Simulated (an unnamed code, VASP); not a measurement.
# Cross-check of GeCl (Cl-GeGe-Cl chair 3 layers, AA) between VASP and the unnamed code, part 2 of 2

Wanted: the spread between two codes on one cell, functional and k mesh. The structure shown is the end of the unnamed-code relaxation below.

VASP 6.6.1 and the unnamed code.

So far: The starting structure; the unnamed code: relaxation, PBE with D3(BJ).

**3. VASP: single point, PBE with D3(BJ)**

Level of this step: PBE with D3(BJ); plane waves and PAW (Cl, Ge_d) (VASP).

The same cell, functional, mesh and smearing now go to VASP, with its own data sets.

Lines of VASP's logs that name or quote its potential files are left out.

INCAR reads:

```
SYSTEM = GeCl
PREC = Accurate
ENCUT = 410
EDIFF = 1E-06
NELM = 120
ISMEAR = -1
SIGMA = 0.05
LREAL = .FALSE.
ALGO = Normal
GGA = PE
IVDW = 12
NBANDS = 78
LORBIT = 11
LWAVE = .FALSE.
LCHARG = .FALSE.
ISIF = 2
LDIPOL = .TRUE.
IDIPOL = 3
DIPOL = 0.5 0.5 0.5
LVHAR = .TRUE.
LASPH = .TRUE.
GGA_COMPAT = .FALSE.
EFERMI = MIDGAP
NELMDL = -8
KPAR = 2
```

POSCAR reads:

```
GeCl
1.0
    4.1462144274      0.0000000000      0.0000000000
   -2.0731072137      3.5907270237      0.0000000000
    0.0000000000      0.0000000000     74.8200000003
Cl Ge
6 6
Direct
    0.6666666667      0.3333333333      0.3613860169
    0.3333333333      0.6666666667      0.4288712755
    0.6666666667      0.3333333333      0.4662680256
    0.3333333333      0.6666666667      0.5337319744
    0.6666666667      0.3333333333      0.5711287245
    0.3333333333      0.6666666667      0.6386139831
    0.6666666667      0.3333333333      0.3905078533
    0.3333333333      0.6666666667      0.3997537160
    0.6666666667      0.3333333333      0.4953856937
    0.3333333333      0.6666666667      0.5046143063
    0.6666666667      0.3333333333      0.6002462840
    0.3333333333      0.6666666667      0.6094921467
```

KPOINTS reads:

```
Automatic mesh
0
Gamma
12 12 1
0 0 0
```

The projector-augmented-wave data sets are Cl and Ge_d (PBE family, release 64).

The run is started by

```sh
$ mpirun -np 2 vasp_std
```

Numbers of over 12 decimals in the logs are rounded to 6 here.

The program printed:

```text
[banner, memory and clock lines left out]
running    2 mpi-ranks, on    1 nodes
 distrk:  each k-point on    1 cores,    2 groups
 distr:  one band on    1 cores,    1 groups

 POSCAR found type information on POSCAR ClGe
 POSCAR found :  2 types and      12 ions
 LDA part: xc-table for (Slater+PW92), standard interpolation
|                                                                             |
|           W    W    AA    RRRRR   N    N  II  N    N   GGGG   !!!           |
|           W    W   A  A   R    R  NN   N  II  NN   N  G    G  !!!           |
|           W    W  A    A  R    R  N N  N  II  N N  N  G       !!!           |
|           W WW W  AAAAAA  RRRRR   N  N N  II  N  N N  G  GGG   !            |
|           WW  WW  A    A  R   R   N   NN  II  N   NN  G    G                |
|           W    W  A    A  R    R  N    N  II  N    N   GGGG   !!!           |
|                                                                             |
|     One of the lattice vectors is very long (>50 A), but AMIN is rather     |
|     large. This can spoil convergence since charge sloshing might occur     |
|     along the long lattice vector. If problems with convergence are         |
|     observed, try to decrease AMIN to a smaller value (e.g. 0.01).          |
|     Note: This warning only applies if the self-consistency cycle is        |
|     used.                                                                   |
|                                                                             |

 POSCAR, INCAR and KPOINTS ok, starting setup
 FFT: planning ... GRIDC
 FFT: planning ... GRID_SOFT
 FFT: planning ... GRID
 WAVECAR not read
 entering main loop
       N       E                     dE             d eps       ncg     rms          rms(c)
DAV:   1     0.122462788653E+04    0.12246E+04   -0.50278E+04  3476   0.158E+03
DAV:   2     0.194411968752E+03   -0.10302E+04   -0.99474E+03  3946   0.364E+02
DAV:   3    -0.286897143720E+02   -0.22310E+03   -0.21892E+03  4082   0.178E+02
DAV:   4    -0.450710023606E+02   -0.16381E+02   -0.16103E+02  3440   0.571E+01
DAV:   5    -0.456910488178E+02   -0.62005E+00   -0.61852E+00  4058   0.113E+01
DAV:   6    -0.457105376423E+02   -0.19489E-01   -0.19481E-01  4130   0.186E+00
DAV:   7    -0.457113813614E+02   -0.84372E-03   -0.84367E-03  4338   0.358E-01
DAV:   8    -0.457114095803E+02   -0.28219E-04   -0.28218E-04  4242   0.638E-02    0.135E+01
DAV:   9    -0.448014582758E+02    0.90995E+00   -0.12596E+00  4114   0.627E+00    0.908E+00
DAV:  10    -0.447783917019E+02    0.23067E-01   -0.14222E+00  4104   0.476E+00    0.162E+00
DAV:  11    -0.447297766247E+02    0.48615E-01   -0.37576E-01  4072   0.436E+00    0.570E-01
DAV:  12    -0.447321307100E+02   -0.23541E-02   -0.42739E-02  3136   0.189E+00    0.225E-01
DAV:  13    -0.447322513104E+02   -0.12060E-03   -0.64283E-03  4268   0.776E-01    0.125E-01
DAV:  14    -0.447332618943E+02   -0.10106E-02   -0.21608E-03  3278   0.395E-01    0.873E-02
[...]
DAV:  19    -0.447336712948E+02   -0.37291E-04   -0.34140E-06  2788   0.873E-03    0.351E-03
DAV:  20    -0.447336913765E+02   -0.20082E-04   -0.23787E-07  2132   0.730E-03    0.223E-03
DAV:  21    -0.447337134508E+02   -0.22074E-04   -0.19921E-07  2150   0.645E-03    0.964E-04
DAV:  22    -0.447337282366E+02   -0.14786E-04   -0.40326E-07  2074   0.302E-03    0.684E-04
DAV:  23    -0.447337436216E+02   -0.15385E-04   -0.17112E-07  2118   0.677E-03    0.751E-04
DAV:  24    -0.447337514012E+02   -0.77796E-05   -0.15489E-07  2148   0.328E-03    0.639E-04
DAV:  25    -0.447337535229E+02   -0.21217E-05   -0.77563E-08  2006   0.140E-03    0.586E-04
DAV:  26    -0.447337544899E+02   -0.96695E-06   -0.29119E-08  1822   0.375E-03
   1 F= -.46820073E+02 E0= -.46818548E+02  d E =-.305085E-02
```

Parts of OUTCAR (step 3):

```text
ion  position               nearest neighbor table
   1  0.667  0.333  0.361-   7 2.18
   2  0.333  0.667  0.429-   8 2.18
   3  0.667  0.333  0.466-   9 2.18
   4  0.333  0.667  0.534-  10 2.18
   5  0.667  0.333  0.571-  11 2.18
   6  0.333  0.667  0.639-  12 2.18
   7  0.667  0.333  0.391-   1 2.18   8 2.49   8 2.49   8 2.49
   8  0.333  0.667  0.400-   2 2.18   7 2.49   7 2.49   7 2.49
   9  0.667  0.333  0.495-   3 2.18  10 2.49  10 2.49  10 2.49
  10  0.333  0.667  0.505-   4 2.18   9 2.49   9 2.49   9 2.49
  11  0.667  0.333  0.600-   5 2.18  12 2.49  12 2.49  12 2.49
  12  0.333  0.667  0.609-   6 2.18  11 2.49  11 2.49  11 2.49

  LATTYP: Found a hexagonal cell.
 ALAT       =     4.1462144274
 C/A-ratio  =    18.0453764055

 Subroutine GETGRP returns: Found 12 space group operations
 (whereof 12 operations were pure point group operations)

The static configuration has the point symmetry D_3d.

 Found     19 irreducible k-points:

   k-points           NKPTS =     19   k-points in BZ     NKDIM =     19   number of bands    NBANDS=     78

   dimension x,y,z NGX =    28 NGY =   28 NGZ =  500
   dimension x,y,z NGXF=    56 NGYF=   56 NGZF= 1000

   ENCUT  =  410.0 eV  30.13 Ry    5.49 a.u.   6.85  6.85123.53*2*pi/ulx,y,z

   NELECT =     126.0000    total number of electrons

 k-points in reciprocal lattice and weights: Automatic mesh
   0.00000000  0.00000000  0.00000000       0.007
   0.08333333  0.00000000  0.00000000       0.042
   0.16666667  0.00000000  0.00000000       0.042
   0.25000000  0.00000000  0.00000000       0.042
   0.33333333  0.00000000  0.00000000       0.042
   0.41666667  0.00000000  0.00000000       0.042
   0.50000000  0.00000000  0.00000000       0.021
   0.08333333  0.08333333  0.00000000       0.042
   0.16666667  0.08333333  0.00000000       0.083
[...]
0.33333333  0.25000000  0.00000000       0.083
   0.33333333  0.33333333  0.00000000       0.014

 dipolmoment           0.000000      0.000000     -0.000000 electrons x Angstroem

 average (electrostatic) potential at core
       1 -99.1259       2 -99.1436       3 -99.1415       4 -99.1415       5 -99.1436
       6 -99.1259       7 -83.0416       8 -83.0391       9 -83.0395      10 -83.0395
      11 -83.0391      12 -83.0416

 E-fermi :  -3.7251

 k-point     1 :       0.0000    0.0000    0.0000
  band No.  band energies     occupation
    ...
     60      -3.8484      1.84357
     61      -3.8484      1.84357
     62      -3.8281      1.77387
     63      -3.8281      1.77386
     64      -3.6759      0.54439
     65      -3.6616      0.43881
     66      -3.6544      0.39108
     67      -1.9998      0.00000
     68      -1.7409      0.00000
     69      -1.4189      0.00000
    ...

 k-point     2 :       0.0833    0.0000    0.0000
  band No.  band energies     occupation
    ...
     59      -4.6930      2.00000
     60      -4.6844      2.00000
     61      -3.9805      1.98799
     62      -3.9515      1.97864
     63      -3.9279      1.96596
     64      -2.7407      0.00000
     65      -2.7252      0.00000
     66      -2.7138      0.00000
     67      -1.9127      0.00000
     68      -1.6786      0.00000
    ...

 k-point     3 :       0.1667    0.0000    0.0000
  band No.  band energies     occupation
    ...
     59      -5.3484      2.00000
     60      -5.3076      2.00000
     61      -4.2207      1.99990
     62      -4.1823      1.99979
     63      -4.1499      1.99959
     64      -2.0772      0.00000
     65      -2.0545      0.00000
     66      -2.0370      0.00000
     67      -1.6871      0.00000
     68      -1.5111      0.00000
    ...

 Edisp (eV)   -2.08632

  Total      -0.48328    -0.48328    -0.96384    -0.00000     0.00000    -0.00000
  in kB      -0.69511    -0.69511    -1.38632    -0.00000     0.00000    -0.00000
  external pressure =       -0.93 kB  Pullay stress =        0.00 kB

  energy-cutoff  :      410.00
  volume of cell :     1113.91
      direct lattice vectors                 reciprocal lattice vectors
     4.146214427  0.000000000  0.000000000     0.241183860  0.139247566  0.000000000
    -2.073107214  3.590727024  0.000000000     0.000000000  0.278495133  0.000000000
     0.000000000  0.000000000 74.820000000     0.000000000  0.000000000  0.013365410

 POSITION                                       TOTAL-FORCE (eV/Angst)
 -----------------------------------------------------------------------------------
      2.07311      1.19691     27.03890         0.000000     -0.000000      0.038980
     -0.00000      2.39382     32.08815         0.000000      0.000000     -0.039028
      2.07311      1.19691     34.88617         0.000000      0.000000      0.039060
     -0.00000      2.39382     39.93383         0.000000     -0.000000     -0.039060
      2.07311      1.19691     42.73185         0.000000     -0.000000      0.039028
     -0.00000      2.39382     47.78110         0.000000      0.000000     -0.038980
      2.07311      1.19691     29.21780         0.000000      0.000000     -0.035420
     -0.00000      2.39382     29.90957        -0.000000      0.000000      0.038593
      2.07311      1.19691     37.06476        -0.000000      0.000000     -0.037293
     -0.00000      2.39382     37.75524        -0.000000      0.000000      0.037293
      2.07311      1.19691     44.91043         0.000000     -0.000000     -0.038593
     -0.00000      2.39382     45.60220         0.000000     -0.000000      0.035420
 -----------------------------------------------------------------------------------
    total drift:                                0.000000      0.000000      0.000000

  FREE ENERGIE OF THE ION-ELECTRON SYSTEM (eV)
  ---------------------------------------------------
  free  energy   TOTEN  =       -46.8200733718 eV

  energy  without entropy=      -46.8170225263  energy(sigma->0) =      -46.81854795

 vacuum level on the upper side and lower side of the slab         2.315         2.315

 total charge
# of ion       s       p       d       tot
------------------------------------------
    1        1.608   3.489   0.000   5.096
    2        1.609   3.488   0.000   5.097
    3        1.609   3.488   0.000   5.097
    4        1.609   3.488   0.000   5.097
    5        1.609   3.488   0.000   5.097
    6        1.608   3.489   0.000   5.096
    7        1.137   1.167  10.059  12.363
    8        1.137   1.168  10.059  12.364
    9        1.137   1.168  10.059  12.364
   10        1.137   1.168  10.059  12.364
   11        1.137   1.168  10.059  12.364
   12        1.137   1.167  10.059  12.363
--------------------------------------------------
tot         16.474  27.934  60.353 104.762

[... 3 further parts left out ...]
```

**4. Side by side**

Known differences besides the potentials themselves: the unnamed code cuts the interaction across the vacuum, VASP repeats the sheet with a dipole correction (LDIPOL); the cutoff is 420 eV in the unnamed code and 410 eV in VASP. Total energies have different zeros and are not compared.

Compared:

```tsv
quantity	unnamed code	VASP	difference
gap on the k mesh (eV)	0.140	0.152	-0.012
```

Forces on 7 of the 12 atoms, those with the largest forces and the largest differences (eV/Å; atoms numbered as in POSCAR):

```tsv
atom	unnamed code x, y, z	VASP x, y, z
Cl1	0.000, 0.000, 0.000	0.000, 0.000, 0.039
Cl2	0.000, 0.000, 0.000	0.000, 0.000, -0.039
Cl3	0.000, 0.000, 0.000	0.000, 0.000, 0.039
Cl4	0.000, 0.000, 0.000	0.000, 0.000, -0.039
Cl5	0.000, 0.000, 0.000	0.000, 0.000, 0.039
Cl6	0.000, 0.000, 0.000	0.000, 0.000, -0.039
Ge8	0.000, 0.000, 0.001	0.000, 0.000, 0.039
```

The forces differ by 22 meV/Å r.m.s., where the r.m.s. force is 0.000 eV/Å in the unnamed code and 0.022 eV/Å in VASP: the atoms lie near their places of rest in the unnamed code, so a percentage would say little (all taken over all components). A gap on the mesh is an upper bound, since the band edges may lie between its points. Where the cell holds vacuum, a pressure given here is an average over it and none of the material.

**5. Outcome**

```yaml
r_m_s_force_difference_single_point_pbe_with_d3_bj: 22 meV/Å
```

**Reading.** The r.m.s. force difference is 22 meV/Å (single point, PBE with D3(BJ)), beyond the 12 meV/Å picked in this series as the mark of a large difference. What causes the difference of the single point, PBE with D3(BJ) pair stays open here. Such differences can come from data sets, numerical settings and the points named under the comparisons, not from the functional's error against experiment.

[Lines on the potential files, build, host, timing and source positions are cut from VASP's logs without a mark.]

[Logs are printed without paths, hosts, clocks, repeated set-up lines and the standing remarks that a program may print on its own settings, such as how far it seeks lower states.]

[Hosts, paths, dates, database ids (printed as entryN), source tags and the programs' standing remarks are cut or masked in the printed files.]

[VASP runs that did not converge can be left out without a line of their own.]
